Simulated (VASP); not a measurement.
Data:

```
CELL_PARAMETERS angstrom
      9.17585    -4.80660     0.00041
      9.17585     4.80660     0.00041
      6.65764     0.00000     7.93570
ATOMIC_POSITIONS crystal
  Al 0.17600 0.17600 0.17600
  Al 0.07400 0.07400 0.07400
  Al 0.32359 0.32085 0.32699
  Al 0.42600 0.42600 0.92600
  Al 0.17600 0.17600 0.67600
  Al 0.07400 0.07400 0.57400
  Al 0.32400 0.32400 0.82400
  Al 0.42600 0.92600 0.42600
  Al 0.17600 0.67600 0.17600
  Al 0.07400 0.57400 0.07400
  Al 0.32400 0.82400 0.32400
  Al 0.42600 0.92600 0.92600
  Al 0.17600 0.67600 0.67600
  Al 0.07854 0.57110 0.56790
  Al 0.32400 0.82400 0.82400
  Al 0.92600 0.42600 0.42600
  Al 0.67600 0.17600 0.17600
  Al 0.57400 0.07400 0.07400
  Al 0.82400 0.32400 0.32400
  Al 0.92600 0.42600 0.92600
  Al 0.67600 0.17600 0.67600
  Al 0.56946 0.07735 0.57445
  Al 0.82400 0.32400 0.82400
  Al 0.92600 0.92600 0.42600
  Al 0.67600 0.67600 0.17600
  Al 0.57637 0.57210 0.07260
  Al 0.82400 0.82400 0.32400
  Al 0.92600 0.92600 0.92600
  Al 0.67600 0.67600 0.67600
  Al 0.57400 0.57400 0.57400
  Al 0.82400 0.82400 0.82400
  O  0.22200 0.02800 0.37500
  O  0.02800 0.37500 0.22200
  O  0.27800 0.47200 0.12500
  O  0.12500 0.27800 0.47200
  O  0.47200 0.12500 0.27800
  O  0.37500 0.22200 0.02800
  O  0.22200 0.02800 0.87500
  O  0.02800 0.37500 0.72200
  O  0.28056 0.46409 0.62632
  O  0.12500 0.27800 0.97200
  O  0.47200 0.12500 0.77800
  O  0.37400 0.22518 0.53053
  O  0.21735 0.52929 0.37542
  O  0.02800 0.87500 0.22200
  O  0.27800 0.97200 0.12500
  O  0.12500 0.77800 0.47200
  O  0.48030 0.62477 0.27331
  O  0.37500 0.72200 0.02800
  O  0.22200 0.52800 0.87500
  O  0.02800 0.87500 0.72200
  O  0.27800 0.97200 0.62500
  O  0.12500 0.77800 0.97200
  O  0.47200 0.62500 0.77800
  O  0.37500 0.72200 0.52800
  O  0.72200 0.02800 0.37500
  O  0.53468 0.37202 0.21870
  O  0.77800 0.47200 0.12500
  O  0.62863 0.27392 0.47173
  O  0.97200 0.12500 0.27800
  O  0.87500 0.22200 0.02800
  O  0.72200 0.02800 0.87500
  O  0.52800 0.37500 0.72200
  O  0.77800 0.47200 0.62500
  O  0.62500 0.27800 0.97200
  O  0.97200 0.12500 0.77800
  O  0.87500 0.22200 0.52800
  O  0.72200 0.52800 0.37500
  O  0.52800 0.87500 0.22200
  O  0.77800 0.97200 0.12500
  O  0.62500 0.77800 0.47200
  O  0.97200 0.62500 0.27800
  O  0.87500 0.72200 0.02800
  O  0.72200 0.52800 0.87500
  O  0.52800 0.87500 0.72200
  O  0.77800 0.97200 0.62500
  O  0.62500 0.77800 0.97200
  O  0.97200 0.62500 0.77800
  O  0.87500 0.72200 0.52800
```
Cell charge +1.

All values below come from PBE GGA, VASP's PBE PAW potentials (set 64) (plane waves; VASP). Run with PREC = Normal, LREAL = Auto, ISYM = 0, NELECT = 380.0, EDIFF = 1E-5, 400 eV cut-off, 1×1×1 Γ-centred mesh, Gaussian smearing of 0.050 eV, potentials Al O. Starting moments (MAGMOM): 79*0.0253. The cell's moment is fixed (NUPDOWN = 2).

The cell is charged, with a uniform compensating background. The supercell is sampled at Γ alone, which is coarse: total energies, pressure and levels can be off, energies of defects by several tenths of an eV.

**Question.** The ions are relaxed. Predict the relaxed structure.

**Answer.** 
```
CELL_PARAMETERS angstrom
      9.17585    -4.80660     0.00041
      9.17585     4.80660     0.00041
      6.65764     0.00000     7.93570
ATOMIC_POSITIONS crystal
  Al 0.17595 0.17559 0.17731
  Al 0.07478 0.07295 0.07419
  Al 0.32717 0.32775 0.32809
  Al 0.42375 0.42909 0.92706
  Al 0.17047 0.17559 0.67979
  Al 0.07498 0.07473 0.57215
  Al 0.32495 0.31976 0.82947
  Al 0.42835 0.92671 0.42413
  Al 0.17646 0.67907 0.17072
  Al 0.07413 0.57240 0.07566
  Al 0.32183 0.82537 0.32452
  Al 0.42677 0.92594 0.92479
  Al 0.17783 0.67902 0.67707
  Al 0.08161 0.57213 0.56607
  Al 0.32621 0.82346 0.82303
  Al 0.92669 0.42445 0.42751
  Al 0.68140 0.16859 0.17609
  Al 0.57246 0.07494 0.07456
  Al 0.82601 0.32466 0.32097
  Al 0.92578 0.42456 0.92634
  Al 0.67640 0.17720 0.67725
  Al 0.56826 0.08230 0.57087
  Al 0.82328 0.32616 0.82287
  Al 0.92622 0.92518 0.42621
  Al 0.67830 0.67658 0.17661
  Al 0.57212 0.56907 0.08108
  Al 0.82409 0.82217 0.32593
  Al 0.92724 0.92688 0.92698
  Al 0.67657 0.67704 0.67644
  Al 0.57457 0.57382 0.57351
  Al 0.82585 0.82579 0.82515
  O  0.22214 0.02745 0.37502
  O  0.02812 0.37448 0.22184
  O  0.27851 0.47156 0.12541
  O  0.12490 0.27808 0.47171
  O  0.47220 0.12498 0.27790
  O  0.37451 0.22176 0.02886
  O  0.22114 0.02760 0.87553
  O  0.02832 0.37584 0.72075
  O  0.25529 0.47578 0.64805
  O  0.12409 0.27791 0.97340
  O  0.47041 0.12601 0.77775
  O  0.37174 0.20718 0.53108
  O  0.20965 0.53105 0.37096
  O  0.02811 0.87503 0.22110
  O  0.27905 0.97224 0.12399
  O  0.12578 0.77724 0.47132
  O  0.47613 0.64294 0.25807
  O  0.37656 0.72121 0.02704
  O  0.22166 0.53020 0.87710
  O  0.02867 0.87593 0.72171
  O  0.27829 0.96870 0.62509
  O  0.12577 0.77909 0.97089
  O  0.47241 0.62538 0.77744
  O  0.37646 0.71984 0.52651
  O  0.72196 0.02697 0.37587
  O  0.53295 0.37089 0.20689
  O  0.77851 0.47066 0.12465
  O  0.64361 0.25873 0.47407
  O  0.97345 0.12355 0.27823
  O  0.87640 0.22029 0.02734
  O  0.72152 0.02951 0.87556
  O  0.52596 0.37623 0.72070
  O  0.77784 0.47186 0.62511
  O  0.62488 0.27911 0.96916
  O  0.97090 0.12554 0.77902
  O  0.87626 0.22156 0.52978
  O  0.72104 0.52643 0.37565
  O  0.53019 0.87619 0.22160
  O  0.77943 0.97077 0.12531
  O  0.62544 0.77760 0.47195
  O  0.96892 0.62514 0.27776
  O  0.87613 0.72200 0.02763
  O  0.72212 0.52845 0.87543
  O  0.52860 0.87616 0.72120
  O  0.77958 0.97017 0.62594
  O  0.62704 0.77977 0.96900
  O  0.97231 0.62343 0.77885
  O  0.87604 0.72125 0.52828
```
Cell charge +1. The cell ends with 2.00 μB, on the first 30 sites 0.00 0.00 -0.01 0.00 0.00 0.00 0.00 0.00 0.00 0.00 0.00 0.00 0.00 0.00 0.00 0.00 0.00 0.00 0.00 0.00 0.00 0.00 0.00 0.00 0.00 -0.01 0.00 0.00 0.00 0.00 μB.

**Question.** How much energy does the relaxation gain?

**Answer.** The energy (σ→0) changes by -13.2 meV/atom, in 18 ionic steps.

The cell is a supercell with a defect, built from Al2O3 (corundum): vac_Al, charge +1.
